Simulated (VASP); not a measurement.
Input:

```
CELL_PARAMETERS angstrom
      0.00000     2.83946     2.83946
      2.83946     0.00000     2.83946
      2.83946     2.83946     0.00000
ATOMIC_POSITIONS crystal
  Na 0.00880 0.99120 0.00880
  Cl 0.50000 0.50000 0.50000
```

Computed with PBE GGA, VASP's PBE PAW potentials (set 64) (plane waves; VASP 6.6.1). Run with 480 eV cut-off, 8×8×8 Γ-centred mesh, Gaussian smearing of 0.050 eV, potentials Na_pv Cl.

Which forces act on the atoms, in eV/Å?

```tsv
atom	Fx	Fy	Fz
Na1	0.000	-0.063	0.000
Cl2	0.000	0.063	0.000
```

Give the stress tensor in GPa (positive for a compressed cell).

```
0.12  0.00  0.00
0.00  0.22  0.00
0.00  0.00  0.12
```
The pressure is its mean diagonal, 0.16 GPa.

The compound is NaCl in the rock salt structure. This cell was strained or had an atom moved on purpose.
